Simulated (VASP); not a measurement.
# A VASP study of YSi2Ni2 (PBEsol): structure first, properties next, part 6 of 8

Wanted: the relaxed cell of YSi2Ni2 and its properties. The start is a cell from a database of measured crystal structures.

VASP 6.6.1, plane waves and PAW; the level of theory is named at each step.

Still holding for the runs below: This run allows spin, but its moments start at zero, where symmetry between the spins tends to hold them, although Ni can carry a moment. Its electron count is odd, so without a moment it is a metal by construction.

So far. Step 9 (Second relaxation): It ends with a largest force of 0.004 eV/Å and a pressure of 0.00 GPa. The volume moved by only 0.09 %, so the volume is settled. Step 10 (Density, ELF and potential (PBEsol)): In this run the pressure is 0.06 GPa, small enough to go on. The relaxed cell has a = 3.935, c = 9.397 Å (conventional setting).

## Step 11: Bands along the symmetry lines (PBEsol)

Level of this step: PBEsol, zero-moment start; plane waves and PAW (Y_sv, Si, Ni) (VASP).

The mesh alone shows little of the dispersion and can miss band extrema, so KPOINTS_OPT adds a path through the symmetry points after the self-consistent cycle.

INCAR reads:

```
SYSTEM = YSi2Ni2
PREC = Accurate
ENCUT = 400
EDIFF = 1E-06
NELM = 100
ISMEAR = 1
SIGMA = 0.2
LREAL = .FALSE.
ALGO = Normal
GGA = PS
NBANDS = 37
ISPIN = 2
MAGMOM = 0 0 0 0 0
LASPH = .TRUE.
LMAXMIX = 4
LORBIT = 11
LWAVE = .FALSE.
LCHARG = .FALSE.
KPAR = 8
```

POSCAR reads:

```
YSi2Ni2
1.0
   -3.9350281853      0.0000000000      0.0000000000
    0.0000000000      3.9350281853      0.0000000000
    1.9675140927     -1.9675140927     -4.6983709717
Y Si Ni
1 2 2
Direct
    0.0000000000      0.0000000000      0.0000000000
    0.6279947127      0.6279947127      0.2559894255
    0.3720052873      0.3720052873      0.7440105745
    0.7500000000      0.2500000000      0.5000000000
    0.2500000000      0.7500000000      0.5000000000
```

KPOINTS reads:

```
Automatic mesh
0
Gamma
6 6 6
0 0 0
```

KPOINTS_OPT reads:

```
Line mode
16
Line-mode
Reciprocal
  0.00000000   0.00000000   0.00000000 GAMMA
 -0.50000000   0.50000000   0.00000000 X

 -0.50000000   0.50000000   0.00000000 X
 -0.41231787   0.58768213  -0.08768213 Y

 -0.41231787   0.58768213  -0.08768213 Y
  0.00000000   0.58768213  -0.29384107 S

  0.00000000   0.58768213  -0.29384107 S
  0.00000000   0.00000000   0.00000000 GAMMA

  0.00000000   0.00000000   0.00000000 GAMMA
  0.00000000   0.00000000   0.50000000 Z

  0.00000000   0.00000000   0.50000000 Z
  0.00000000   0.41231787   0.29384107 S1

  0.00000000   0.41231787   0.29384107 S1
  0.00000000   0.50000000   0.00000000 N

  0.00000000   0.50000000   0.00000000 N
 -0.50000000   0.50000000   0.25000000 P

 -0.50000000   0.50000000   0.25000000 P
 -0.41231787   0.41231787   0.50000000 Y1

 -0.41231787   0.41231787   0.50000000 Y1
  0.00000000   0.00000000   0.50000000 Z

 -0.50000000   0.50000000   0.00000000 X
 -0.50000000   0.50000000   0.25000000 P
```

Potentials, in the order of the species: Y_sv, Si and Ni (PBE family, release 64).

Started as:

```console
$ mpirun -np 8 vasp_std
```

Log:

```text
[... set-up lines as in an earlier step ...]
 entering main loop
       N       E                     dE             d eps       ncg     rms          rms(c)
DAV:   1     0.210247435239E+03    0.21025E+03   -0.13804E+04  4448   0.950E+02
DAV:   2    -0.226810082873E+02   -0.23293E+03   -0.21659E+03  4587   0.253E+02
DAV:   3    -0.392490874452E+02   -0.16568E+02   -0.15869E+02  5277   0.692E+01
DAV:   4    -0.398618422902E+02   -0.61275E+00   -0.60737E+00  6298   0.118E+01
DAV:   5    -0.398736442146E+02   -0.11802E-01   -0.11793E-01  5305   0.155E+00    0.416E+01
DAV:   6    -0.493732434598E+02   -0.94996E+01   -0.63072E+01  5450   0.114E+02    0.356E+01
DAV:   7    -0.352680194303E+02    0.14105E+02   -0.27799E+01  5752   0.759E+01    0.169E+01
DAV:   8    -0.359338446729E+02   -0.66583E+00   -0.37405E+00  6846   0.188E+01    0.152E+01
DAV:   9    -0.352963212830E+02    0.63752E+00   -0.25590E+00  5592   0.212E+01    0.410E+00
DAV:  10    -0.352546789634E+02    0.41642E-01   -0.11796E-01  6419   0.348E+00    0.213E+00
DAV:  11    -0.352360976661E+02    0.18581E-01   -0.13892E-02  6880   0.152E+00    0.904E-01
DAV:  12    -0.352310666268E+02    0.50310E-02   -0.87748E-03  6958   0.100E+00    0.154E-01
DAV:  13    -0.352312479603E+02   -0.18133E-03   -0.16249E-03  4931   0.172E-01    0.242E-01
DAV:  14    -0.352312044668E+02    0.43493E-04   -0.25885E-05  6554   0.494E-02    0.177E-01
DAV:  15    -0.352311164938E+02    0.87973E-04   -0.13157E-04  6275   0.126E-01    0.130E-02
DAV:  16    -0.352311171660E+02   -0.67218E-06   -0.12351E-05  5116   0.159E-02    0.169E-02
DAV:  17    -0.352311169162E+02    0.24978E-06   -0.14484E-07  2770   0.383E-03
   1 F= -.35231117E+02 E0= -.35233087E+02  d E =0.590900E-02  mag=    -0.0000
 Start KPOINTS_OPT (optional k-point list driver)
k-point batch [1-30\176]
       N       E                     dE             ncg
DAV:   1     0.691062733818E+04   -0.20571E+05     4440
DAV:   2     0.145682543540E+03   -0.67649E+04     4499
DAV:   3    -0.315256027094E+03   -0.46094E+03     5369
DAV:   4    -0.330526360603E+03   -0.15270E+02     6204
DAV:   5    -0.330788888369E+03   -0.26253E+00     5469
DAV:   6    -0.330799191996E+03   -0.10304E-01     6333
DAV:   7    -0.330799509552E+03   -0.31756E-03     5624
DAV:   8    -0.330799516538E+03   -0.69858E-05     4587
DAV:   9    -0.330799516965E+03   -0.42705E-06     3416
[...]
k-point batch [151-176\176]
       N       E                     dE             ncg
DAV:   1     0.105232532320E+05   -0.21265E+05     3848
DAV:   2     0.471116058232E+04   -0.58121E+04     3960
DAV:   3     0.431794737327E+04   -0.39321E+03     4677
DAV:   4     0.430430550776E+04   -0.13642E+02     5496
DAV:   5     0.430409741418E+04   -0.20809E+00     4666
DAV:   6     0.430408897356E+04   -0.84406E-02     5556
DAV:   7     0.430408876290E+04   -0.21067E-03     4801
DAV:   8     0.430408875357E+04   -0.93295E-05     4078
DAV:   9     0.430408875300E+04   -0.56741E-06     3213
```

Elapsed: 89 s, on 8 MPI ranks of Intel Xeon Platinum 8259CL at 2.50GHz (Skylake/Cascade Lake), shared host; peak memory 2.7 GiB; 12 min of CPU time.

OUTCAR, selected parts (step 11):

```text
   k-points           NKPTS =     30   k-points in BZ     NKDIM =     30   number of bands    NBANDS=     37

   NELECT =      39.0000    total number of electrons

 E-fermi :   7.9853

 spin component 1
 k-point     1 :       0.0000    0.0000    0.0000
  band No.  band energies     occupation
    ...
     16       6.4919      1.00000
     17       6.6545      1.00000
     18       6.6545      1.00000
     19       7.1314      1.00000
     20       7.4391      1.00039
     21       9.8805     -0.00000
     22       9.8805     -0.00000
     23      11.0591     -0.00000
     24      11.5643     -0.00000
     25      12.5902      0.00000
    ...

 k-point     2 :       0.1667    0.0000    0.0000
  band No.  band energies     occupation
    ...
     16       6.3772      1.00000
     17       6.3884      1.00000
     18       6.5945      1.00000
     19       7.4057      1.00016
     20       7.6197      1.01338
     21       9.0776     -0.00000
     22       9.8417     -0.00000
     23      11.7965     -0.00000
     24      12.3437      0.00000
     25      12.7162      0.00000
    ...

  Total        0.0348482      0.0348482      0.0813251      0.0000000      0.0000000     -0.0000000
  in kB        0.7674455      0.7674455      1.7909867      0.0000000      0.0000000     -0.0000000
  external PRESSURE =       1.1086259 kB  Pullay stress =       0.0000000 kB

 POSITION                                       TOTAL-FORCE (eV/Angst)
 -----------------------------------------------------------------------------------
      0.00000      0.00000      0.00000        -0.000000      0.000000      0.000000
     -1.96751      1.96751     -1.20273        -0.000000      0.000000      0.003427
     -0.00000      0.00000     -3.49564         0.000000     -0.000000     -0.003427
     -1.96751     -0.00000     -2.34919        -0.000000     -0.000000      0.000000
      0.00000      1.96751     -2.34919         0.000000      0.000000      0.000000
 -----------------------------------------------------------------------------------
    total drift:                               -0.000000      0.000000     -0.000000

  FREE ENERGIE OF THE ION-ELECTRON SYSTEM (eV)
  ---------------------------------------------------
  free  energy   TOTEN  =       -35.2311169162 eV

  energy  without entropy=      -35.2370259142  energy(sigma->0) =      -35.23308658

 magnetization (x)
# of ion       s       p       d       f       tot
--------------------------------------------------
    1        0.000  -0.000  -0.000  -0.000   0.000
    2       -0.000  -0.000   0.000   0.000  -0.000
    3       -0.000  -0.000   0.000   0.000  -0.000
    4        0.000   0.000   0.000   0.000   0.000
    5        0.000   0.000   0.000   0.000   0.000
--------------------------------------------------
tot          0.000  -0.000   0.000  -0.000   0.000

[... 8 parts as in an earlier step ...]

[... 8 further parts left out ...]
```

The cell is typed on its shortest vectors, so the axes of tensors and the coordinates of k-points follow the printed cell and not the standard setting.

This step gave:

```yaml
scf_cycles: 17
bands: 37
pressure: 0.1109 GPa
```

Both spin channels agree. The electronic bands at the labelled points (eV, zero at the Fermi level; # counts the bands kept):

```tsv
point	#13	#14	#15	#16	#17	#18	#19	#20
Γ	-1.33	-1.33	-0.85	-0.55	1.90	1.90	3.07	3.58
0.47 of the way	-1.63	-1.51	-0.93	-0.46	-0.02	3.81	3.92	4.20
X	-1.70	-1.54	-1.36	-0.53	-0.45	3.43	4.28	4.43
0.47 of the way	-1.73	-1.50	-1.22	-0.53	-0.41	3.40	4.20	4.40
Y	-1.73	-1.36	-0.90	-0.53	-0.24	3.30	3.98	4.16
0.53 of the way	-1.82	-0.91	-0.13	0.00	0.95	3.01	3.13	3.36
S	-2.03	-0.20	-0.10	0.20	2.18	2.44	3.48	3.61
0.53 of the way	-1.74	-1.34	-0.81	0.20	0.44	2.28	3.53	4.67
Γ	-1.33	-1.33	-0.85	-0.55	1.90	1.90	3.07	3.58
0.47 of the way	-1.15	-0.90	-0.85	0.02	2.38	2.38	2.99	3.82
Z	-0.92	-0.85	0.45	0.48	2.89	3.06	3.06	3.64
0.53 of the way	-1.53	-0.28	0.84	1.27	1.61	2.41	2.78	3.19
S1	-2.03	-0.20	-0.10	0.20	2.18	2.44	3.48	3.61
0.53 of the way	-1.95	-1.00	-0.21	0.82	2.08	2.30	3.08	3.58
N	-1.79	-1.40	-0.22	1.39	1.61	2.53	2.60	3.89
0.47 of the way	-1.90	-1.38	-0.65	0.21	0.28	2.26	3.96	4.62
P	-1.71	-1.48	-1.48	-0.48	-0.48	2.63	4.47	5.01
0.47 of the way	-1.72	-1.50	-1.28	-0.51	-0.41	2.88	4.44	4.47
Y1	-1.73	-1.36	-0.90	-0.53	-0.24	3.30	3.98	4.16
0.47 of the way	-1.72	-0.53	0.28	0.91	2.03	2.19	2.46	2.95
Z	-0.92	-0.85	0.45	0.48	2.89	3.06	3.06	3.64
jump to X	-1.70	-1.54	-1.36	-0.53	-0.45	3.43	4.28	4.43
0.47 of the way	-1.70	-1.53	-1.40	-0.51	-0.46	2.97	4.46	4.49
P	-1.71	-1.48	-1.48	-0.48	-0.48	2.63	4.47	5.01
```

Of the projections kept (Y, Si, Ni), the largest for each band there; the rest of the weight can lie on other orbitals:

```tsv
point	#13	#14	#15	#16	#17	#18	#19	#20
Γ	Ni 0.74	Ni 0.74	Ni 1.00	Y 0.80	Ni 0.47	Ni 0.47	Y 0.94	Ni 0.94
X	Ni 1.00	Ni 0.75	Ni 0.51	Ni 0.94	Ni 0.95	Si 0.44	Ni 0.60	Y 0.99
Y	Ni 0.99	Ni 0.75	Ni 0.64	Ni 0.94	Ni 0.90	Ni 0.42	Y 0.59	Y 0.82
S	Ni 0.99	Ni 0.63	Ni 0.68	Ni 0.67	Y 0.57	Y 0.47	Ni 0.42	Y 0.72
Γ	Ni 0.74	Ni 0.74	Ni 1.00	Y 0.80	Ni 0.47	Ni 0.47	Y 0.94	Ni 0.94
Z	Ni 0.79	Ni 1.00	Ni 0.68	Y 0.48	Y 1.00	Y 0.59	Y 0.59	Ni 0.61
```

There is no gap at this level.

## Step 12: Density of states (PBEsol)

A density of states needs more k-points than a total energy; ISMEAR = -5 takes tetrahedra, and LORBIT projects the states on the PAW spheres. The mesh is finer than in the run before.

Edit INCAR of step 11 so:

```diff
@@ -5,3 +5,3 @@
 NELM = 100
-ISMEAR = 1
+ISMEAR = -5
 SIGMA = 0.2
@@ -19 +19,2 @@
 KPAR = 8
+NEDOS = 2001
```

POSCAR is that of step 11.

KPOINTS reads:

```
Automatic mesh
0
Gamma
9 9 9
0 0 0
```

Started as:

```console
$ mpirun -np 8 vasp_std
```

Log:

```text
[... set-up lines as in an earlier step ...]
 entering main loop
       N       E                     dE             d eps       ncg     rms          rms(c)
DAV:   1     0.209341730357E+03    0.20934E+03   -0.13871E+04 11108   0.952E+02
DAV:   2    -0.232345487436E+02   -0.23258E+03   -0.21640E+03 11527   0.253E+02
DAV:   3    -0.392830550304E+02   -0.16049E+02   -0.15414E+02 13091   0.687E+01
DAV:   4    -0.398471572387E+02   -0.56410E+00   -0.55886E+00 15607   0.114E+01
DAV:   5    -0.398597846953E+02   -0.12627E-01   -0.12617E-01 13253   0.163E+00    0.416E+01
DAV:   6    -0.492878124206E+02   -0.94280E+01   -0.63399E+01 13707   0.114E+02    0.356E+01
DAV:   7    -0.352591673404E+02    0.14029E+02   -0.27938E+01 14379   0.761E+01    0.169E+01
DAV:   8    -0.359202497523E+02   -0.66108E+00   -0.37126E+00 17022   0.186E+01    0.150E+01
DAV:   9    -0.352842555281E+02    0.63599E+00   -0.25497E+00 14064   0.210E+01    0.404E+00
DAV:  10    -0.352466417930E+02    0.37614E-01   -0.11421E-01 16122   0.341E+00    0.206E+00
DAV:  11    -0.352309706879E+02    0.15671E-01   -0.12054E-02 17302   0.143E+00    0.866E-01
DAV:  12    -0.352270710420E+02    0.38996E-02   -0.67102E-03 17547   0.893E-01    0.149E-01
DAV:  13    -0.352272315561E+02   -0.16051E-03   -0.12933E-03 12226   0.159E-01    0.233E-01
DAV:  14    -0.352271888567E+02    0.42699E-04   -0.24444E-05 16402   0.525E-02    0.169E-01
DAV:  15    -0.352271433541E+02    0.45503E-04   -0.11409E-04 15695   0.128E-01    0.118E-02
DAV:  16    -0.352271443633E+02   -0.10093E-05   -0.11863E-05 12304   0.158E-02    0.199E-02
DAV:  17    -0.352271447898E+02   -0.42648E-06   -0.18457E-07  7164   0.562E-03
   1 F= -.35227145E+02 E0= -.35227145E+02  d E =0.000000E+00  mag=    -0.0000
 -----------------------------------------------------------------------------
|                                                                             |
|           W    W    AA    RRRRR   N    N  II  N    N   GGGG   !!!           |
|           W    W   A  A   R    R  NN   N  II  NN   N  G    G  !!!           |
|           W    W  A    A  R    R  N N  N  II  N N  N  G       !!!           |
|           W WW W  AAAAAA  RRRRR   N  N N  II  N  N N  G  GGG   !            |
|           WW  WW  A    A  R   R   N   NN  II  N   NN  G    G                |
|           W    W  A    A  R    R  N    N  II  N    N   GGGG   !!!           |
|                                                                             |
|     Tetrahedron method does not include variations of the Fermi             |
|     occupations, so forces and stress will be inaccurate. We suggest        |
|     using a different smearing scheme ISMEAR = 1 or 2 for metals in         |
|     relaxations.                                                            |
|                                                                             |
 -----------------------------------------------------------------------------
```

Wall time 95 s (8 MPI ranks); peak memory 3.1 GiB; 12 min of CPU time.

OUTCAR, selected parts (step 12):

```text
   k-points           NKPTS =     75   k-points in BZ     NKDIM =     75   number of bands    NBANDS=     37

   NELECT =      39.0000    total number of electrons

 E-fermi :   7.9971

 spin component 1
 k-point     1 :       0.0000    0.0000    0.0000
  band No.  band energies     occupation
    ...
     16       6.4762      1.00000
     17       6.6480      1.00000
     18       6.6480      1.00000
     19       7.1112      1.00000
     20       7.4429      1.00000
     21       9.8806      0.00000
     22       9.8806      0.00000
     23      11.0616      0.00000
     24      11.5606      0.00000
     25      12.5936      0.00000
    ...

 k-point     2 :       0.1111    0.0000   -0.0000
  band No.  band energies     occupation
    ...
     16       6.4430      1.00000
     17       6.4806      1.00000
     18       6.5579      1.00000
     19       7.3797      1.00000
     20       7.4126      1.00205
     21       9.3789      0.00000
     22       9.8079      0.00000
     23      11.7796      0.00000
     24      11.9749      0.00000
     25      12.3026      0.00000
    ...

  Total       -0.0522770     -0.0522770      0.2226298      0.0000000      0.0000000     -0.0000000
  in kB       -1.1512731     -1.1512731      4.9028755      0.0000000      0.0000000     -0.0000000
  external PRESSURE =       0.8667764 kB  Pullay stress =       0.0000000 kB

 POSITION                                       TOTAL-FORCE (eV/Angst)
 -----------------------------------------------------------------------------------
      0.00000      0.00000      0.00000        -0.000000     -0.000000      0.000000
     -1.96751      1.96751     -1.20273        -0.000000      0.000000      0.035564
     -0.00000      0.00000     -3.49564         0.000000     -0.000000     -0.035564
     -1.96751     -0.00000     -2.34919        -0.000000     -0.000000      0.000000
      0.00000      1.96751     -2.34919         0.000000      0.000000      0.000000
 -----------------------------------------------------------------------------------
    total drift:                               -0.000000      0.000000     -0.000000

  FREE ENERGIE OF THE ION-ELECTRON SYSTEM (eV)
  ---------------------------------------------------
  free  energy   TOTEN  =       -35.2271447898 eV

  energy  without entropy=      -35.2271447898  energy(sigma->0) =      -35.22714479

 magnetization (x)
# of ion       s       p       d       f       tot
--------------------------------------------------
    1       -0.000   0.000   0.000   0.000  -0.000
    2        0.000  -0.000   0.000   0.000  -0.000
    3        0.000  -0.000   0.000   0.000  -0.000
    4        0.000   0.000  -0.000   0.000  -0.000
    5        0.000   0.000  -0.000   0.000  -0.000
--------------------------------------------------
tot         -0.000   0.000  -0.000   0.000  -0.000

[... 6 parts as in an earlier step ...]

[... 11 further parts left out ...]
```

With tetrahedra the forces and stress of a metal are not exact derivatives of the energy.

Numbers from this step:

```yaml
irreducible_k_points: 75
fermi_energy: 7.997 eV
pressure: 0.08668 GPa
dos_at_the_fermi_level: 3.270 states/eV/cell
```

The density of states has structure finer than the step of the table below, so its rows give means over 1 eV, whole bins alone (the curve runs from -12.0 to 4.94 eV). Peaks (eV: height): total -3.6: 8.14, -2.9: 14.2, -1.9: 13.0, -1.4: 4.96; Ni d -3.6: 3.83, -2.9: 9.94, -1.9: 11.2, -0.4: 3.10; Y d -2.9: 0.377, -0.3: 0.543, 4.6: 2.21; Si p -5.3: 0.496, -3.6: 1.09, -3.3: 0.791, -2.9: 0.733; Ni p -3.6: 0.423, -2.9: 0.442, -2.5: 0.290, -1.4: 0.289.

States under -12.0 eV and over 4.9 eV are left out; both spin channels agree and are summed. The density of states by energy, zero at the Fermi level; means over each step; 7 of 9 lines; values in states/eV/cell:

```tsv
energy (eV)	total	Ni d	Y d	Si p	Ni p	Y p	Ni s
-11	0.160	7.3e-4	7.7e-5	7.3e-4	0.00170	0.00207	0.0294
-10	0.770	0.0128	0.00412	0.00786	0.0229	0.0237	0.107
-9	1.27	0.0488	0.0260	0.0181	0.0609	0.0415	0.0905
-8	1.02	0.0693	0.0264	0.0373	0.0749	0.0146	0.125
-7	0.774	0.0934	0.0166	0.0277	0.0764	0.00423	0.0449
-6	0.0863	0.0106	0.00263	0.0140	0.00294	0.00162	0.0124
-5	2.45	0.523	0.0724	0.366	0.0900	0.0572	0.313
-4	3.09	1.30	0.0939	0.414	0.145	0.0810	0.116
-3	7.19	4.61	0.209	0.518	0.269	0.124	0.0584
-2	8.96	7.32	0.149	0.187	0.189	0.0959	0.0332
-1	3.21	1.79	0.268	0.153	0.167	0.0957	0.0345
0	3.14	1.59	0.378	0.211	0.171	0.0460	0.0562
1	1.42	0.443	0.293	0.122	0.117	0.0150	0.0152
2	1.22	0.250	0.330	0.100	0.0662	0.0170	0.0277
3	2.54	0.429	0.824	0.149	0.118	0.0413	0.0844
4	3.39	0.429	1.37	0.188	0.116	0.0709	0.114
```

The finer mesh and the other smearing move the Fermi level by +0.01 eV from the 6×6×6 run, a small shift, which tests the Fermi level alone. Of the states within 0.3 eV of the Fermi level, the largest shares in the PAW spheres are Ni d 48 %, Y d 13 % and Si p 7 %. The rest lies in smaller channels or between the spheres.

(Part 6 of 8 ends here.)

[Lines on the potential files, build, host, timing and source positions are cut from VASP's logs without a mark.]

[Logs are printed without paths, hosts, clocks, repeated set-up lines and the standing remarks that a program may print on its own settings, such as how far it seeks lower states.]

[Hosts, paths, dates, database ids (printed as entryN), source tags and the programs' standing remarks are cut or masked in the printed files.]

[A measured line is paired with the nearest computed mode of its activity, which favours agreement.]

[In band tables of VASP the shares of atoms and orbitals are scaled to a sum of 1 inside the atoms' spheres.]
